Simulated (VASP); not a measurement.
Output of a VASP run:

OSZICAR:
```
       N       E                     dE             d eps       ncg     rms          rms(c)
DAV:   1     0.689230499707E+03    0.68923E+03   -0.30577E+04  1539   0.211E+03
DAV:   2     0.826968102831E+02   -0.60653E+03   -0.58967E+03  1581   0.565E+02
DAV:   3    -0.287958138284E+02   -0.11149E+03   -0.10748E+03  1748   0.175E+02
DAV:   4    -0.368416090500E+02   -0.80458E+01   -0.79947E+01  1841   0.488E+01
DAV:   5    -0.371356693553E+02   -0.29406E+00   -0.29345E+00  2094   0.874E+00    0.132E+01
DAV:   6    -0.362846081308E+02    0.85106E+00   -0.16908E+00  2084   0.200E+01    0.845E+00
DAV:   7    -0.361907391535E+02    0.93869E-01   -0.12655E+00  1753   0.611E+00    0.108E+00
DAV:   8    -0.361812261552E+02    0.95130E-02   -0.25596E-01  1847   0.512E+00    0.138E+00
DAV:   9    -0.361823231646E+02   -0.10970E-02   -0.21950E-02  1873   0.100E+00    0.257E-01
DAV:  10    -0.361815543340E+02    0.76883E-03   -0.33037E-03  2037   0.472E-01    0.279E-01
DAV:  11    -0.361818532628E+02   -0.29893E-03   -0.30702E-03  1658   0.270E-01    0.789E-02
DAV:  12    -0.361817637961E+02    0.89467E-04   -0.44973E-04  1701   0.169E-01    0.217E-02
DAV:  13    -0.361817842757E+02   -0.20480E-04   -0.10264E-04  1799   0.519E-02    0.202E-02
DAV:  14    -0.361817821478E+02    0.21279E-05   -0.25748E-05  1738   0.386E-02    0.736E-03
DAV:  15    -0.361817827692E+02   -0.62134E-06   -0.37336E-06  1316   0.106E-02
   1 F= -.36181783E+02 E0= -.36181783E+02  d E =-.361818E+02
       N       E                     dE             d eps       ncg     rms          rms(c)
DAV:   1    -0.361966060819E+02   -0.14824E-01   -0.24175E-01  1999   0.566E+00    0.749E-01
DAV:   2    -0.361863508715E+02    0.10255E-01   -0.34359E-02  1940   0.267E+00    0.355E-01
DAV:   3    -0.361836434601E+02    0.27074E-02   -0.57638E-03  2185   0.678E-01    0.137E-01
DAV:   4    -0.361831674301E+02    0.47603E-03   -0.14067E-03  1936   0.226E-01    0.791E-02
DAV:   5    -0.361831234861E+02    0.43944E-04   -0.13035E-04  2065   0.914E-02    0.390E-02
DAV:   6    -0.361831191297E+02    0.43564E-05   -0.72180E-05  1606   0.850E-02    0.237E-02
DAV:   7    -0.361831194590E+02   -0.32927E-06   -0.53846E-06  1517   0.297E-02
   2 F= -.36183119E+02 E0= -.36183119E+02  d E =-.133669E-02
       N       E                     dE             d eps       ncg     rms          rms(c)
DAV:   1    -0.361831173044E+02    0.18253E-05   -0.23206E-04  1993   0.169E-01    0.256E-02
DAV:   2    -0.361831073401E+02    0.99644E-05   -0.37839E-05  1945   0.866E-02    0.110E-02
DAV:   3    -0.361831043493E+02    0.29908E-05   -0.48348E-06  1428   0.219E-02    0.458E-03
DAV:   4    -0.361831036205E+02    0.72873E-06   -0.24937E-06  1230   0.102E-02
   3 F= -.36183104E+02 E0= -.36183104E+02  d E =-.132085E-02
       N       E                     dE             d eps       ncg     rms          rms(c)
DAV:   1    -0.361836227318E+02   -0.51838E-03   -0.45723E-02  1680   0.113E+00    0.147E-01
DAV:   2    -0.361836026111E+02    0.20121E-04   -0.44043E-03  1960   0.497E-01    0.676E-02
DAV:   3    -0.361835016903E+02    0.10092E-03   -0.38945E-04  1899   0.148E-01    0.416E-02
DAV:   4    -0.361834783104E+02    0.23380E-04   -0.95466E-05  1851   0.705E-02    0.163E-02
DAV:   5    -0.361834755425E+02    0.27679E-05   -0.19024E-05  1674   0.266E-02    0.468E-03
DAV:   6    -0.361834754320E+02    0.11050E-06   -0.14106E-06  1049   0.994E-03
   4 F= -.36183475E+02 E0= -.36183475E+02  d E =-.371811E-03
```

OUTCAR:
```
------------------------ aborting loop because EDIFF is reached ----------------------------------------
  FORCE on cell =-STRESS in cart. coord.  units (eV):
  Direction    XX          YY          ZZ          XY          YZ          ZX
  --------------------------------------------------------------------------------------
  Total       -0.1260703     -0.1260703     -0.0603335     -0.0000000      0.0000000      0.0000000
  in kB       -1.1454351     -1.1454353     -0.5481715     -0.0000000      0.0000000      0.0000000
  external PRESSURE =      -0.9463473 kB  Pullay stress =       0.0000000 kB
  volume of cell :      176.34
      direct lattice vectors                 reciprocal lattice vectors
     3.564956310 -0.000000000 -0.000000000     0.280508347  0.161951558 -0.000000000
    -1.782478155  3.087342940 -0.000000000     0.000000000  0.323903116 -0.000000000
     0.000000000  0.000000000 16.021889656     0.000000000  0.000000000  0.062414610
  FREE ENERGIE OF THE ION-ELECTRON SYSTEM (eV)
  ---------------------------------------------------
  free  energy   TOTEN  =       -36.1834754320 eV

  energy  without entropy=      -36.1834754320  energy(sigma->0) =      -36.18347543

 reached required accuracy - stopping structural energy minimisation
```
(Selected blocks of OUTCAR.)

**POSCAR**
```
GaS
1
    3.5738341203     0.0000000000     0.0000000000
   -1.7869170601     3.0950313514     0.0000000000
   -0.0000000000     0.0000000000    16.0049512509
Ga S
4 4
Direct
  0.3333330000   0.6666670000   0.3259962852
  0.6666670000   0.3333330000   0.6740037148
  0.6666670000   0.3333330000   0.8259962852
  0.3333330000   0.6666670000   0.1740037148
  0.3333330000   0.6666670000   0.8934431416
  0.6666670000   0.3333330000   0.1065568584
  0.6666670000   0.3333330000   0.3934431416
  0.3333330000   0.6666670000   0.6065568584
```

Problem. Write an INCAR and KPOINTS that could have produced this output.

Solution. One answer among several that fit: the input of the run itself, PBEsol GGA, plane waves, VASP's PBE PAW potentials (set 64).

**INCAR**
```
SYSTEM = GaS
PREC = Accurate; ENCUT = 400; LREAL = F
LASPH = T
EDIFF = 1E-6; NELM = 100; ALGO = Normal
LMAXMIX = 4
ISMEAR = 0; SIGMA = 0.05
GGA = PS
IBRION = 2; NSW = 60; ISIF = 3
EDIFFG = -0.02
LWAVE = F; LCHARG = F
```

File KPOINTS:
```
Regular mesh
0
Gamma
7 7 2
0 0 0
```

POTCAR, in this order: Ga_d S (PBE.64 set). Program: vasp_std.

Without a dispersion term in the relaxation, distances and binding between the weakly bound layers, chains or molecules are unreliable, and so is what depends on them.

The structure comes from a computed database's GaS entry (P6_3/mmc); how it stands against other phases isn't given here. This run relaxes it. Symmetry was kept, so distortions that lower it aren't found. The start is the result of an earlier pass.
